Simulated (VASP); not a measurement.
Computed with rev-vdW-DF2, VASP's PBE PAW potentials (set 64) (plane waves; VASP).

The input files of a VASP run:

INCAR:
```
AGGAC = 0.0
ALGO = Normal
EDIFF = 1E-7
ENCUT = 520
GGA = MK
ICHARG = 11
ISMEAR = 0
LASPH = .TRUE.
LCHARG = .FALSE.
LMAXMIX = 6
LORBIT = 11
LREAL = .FALSE.
LUSE_VDW = .TRUE.
LWAVE = .FALSE.
NELM = 100
PARAM1 = 0.1234568
PARAM2 = 0.7114
PREC = Accurate
SIGMA = 0.05
SYSTEM = Pt
ZAB_VDW = -1.8867
```

**POSCAR**
```
Pt
1
    0.0000000000     1.9742957699     1.9742957699
    1.9742957699     0.0000000000     1.9742957699
    1.9742957699     1.9742957699     0.0000000000
Pt
1
Direct
  0.0000000000   0.0000000000   0.0000000000
```

**KPOINTS**
```
k-points along high-symmetry lines
15
Line-mode
Reciprocal
  0.000000   0.000000   0.000000 ! GAMMA
  0.500000   0.000000   0.500000 ! X

  0.500000   0.000000   0.500000 ! X
  0.625000   0.250000   0.625000 ! U

  0.375000   0.375000   0.750000 ! K
  0.000000   0.000000   0.000000 ! GAMMA

  0.000000   0.000000   0.000000 ! GAMMA
  0.500000   0.500000   0.500000 ! L

  0.500000   0.500000   0.500000 ! L
  0.500000   0.250000   0.750000 ! W

  0.500000   0.250000   0.750000 ! W
  0.500000   0.000000   0.500000 ! X
```

POTCAR, in this order: Pt (PBE.64 set). Program: vasp_std. Read from the step before: CHGCAR.

What VASP printed:

OSZICAR:
```
       N       E                     dE             d eps       ncg     rms          rms(c)
DAV:   1     0.413559926460E+02    0.41356E+02   -0.55645E+03  1652   0.103E+03
DAV:   2    -0.346482600513E+01   -0.44821E+02   -0.42978E+02  1708   0.189E+02
DAV:   3    -0.391290058704E+01   -0.44807E+00   -0.44387E+00  1914   0.187E+01
DAV:   4    -0.391439752688E+01   -0.14969E-02   -0.14969E-02  1822   0.115E+00
DAV:   5    -0.391440982578E+01   -0.12299E-04   -0.12300E-04  1871   0.917E-02
DAV:   6    -0.391440995725E+01   -0.13147E-06   -0.13155E-06  1861   0.875E-03
DAV:   7    -0.391440996007E+01   -0.28255E-08   -0.16691E-08  1852   0.928E-04
   1 F= -.39144100E+01 E0= -.39139616E+01  d E =-.896760E-03
```

### OUTCAR
```
 val. band max:       10.9704028201   @ k =   0.5804   0.1607   0.5804

 cond. band min:      10.9816182581   @ k =   0.5179   0.0357   0.5179



 k-point     1 :       0.0000    0.0000    0.0000
  band No.  band energies     occupation
      1       0.7880      2.00000
      2       7.1054      2.00000
      3       7.1054      2.00000
      4       7.1054      2.00000
      5       9.1927      2.00000
      6       9.1927      2.00000
      7      25.6020      0.00000
      8      30.3625      0.00000
      9      30.3625      0.00000

 k-point     2 :       0.0357    0.0000    0.0357
  band No.  band energies     occupation
      1       0.8556      2.00000
      2       7.0612      2.00000
      3       7.1398      2.00000
      4       7.1398      2.00000
      5       9.1436      2.00000
      6       9.2103      2.00000
      7      25.7071      0.00000
      8      30.1456      0.00000
      9      30.3746      0.00000

 k-point     3 :       0.0714    0.0000    0.0714
  band No.  band energies     occupation
      1       1.0564      2.00000
      2       6.9332      2.00000
      3       7.2428      2.00000
      4       7.2429      2.00000
      5       9.0012      2.00000
      6       9.2628      2.00000
      7      26.0163      0.00000
      8      29.6650      0.00000
      9      30.3913      0.00000

 k-point     4 :       0.1071    0.0000    0.1071
  band No.  band energies     occupation
      1       1.3839      2.00000
      2       6.7334      2.00000
      3       7.4133      2.00000
      4       7.4133      2.00000
      5       8.7804      2.00000
      6       9.3481      2.00000
      7      26.5125      0.00000
      8      29.1642      0.00000
      9      30.3489      0.00000

 k-point     5 :       0.1429    0.0000    0.1429
  band No.  band energies     occupation
      1       1.8257      2.00000
      2       6.4791      2.00000
      3       7.6493      2.00000
      4       7.6493      2.00000
...
```

The density is held fixed in this step, so its total energy and stress have no physical meaning. Unless said otherwise, spin-orbit coupling is left out, though it shifts the bands of the heavy elements here.

The crystal is Pt in the fcc structure. It was relaxed first. It is a metal: the "val. band max" and "cond. band min" in the log are only the levels just below and above the Fermi level among the k-points sampled on this path, not the edges of a gap.
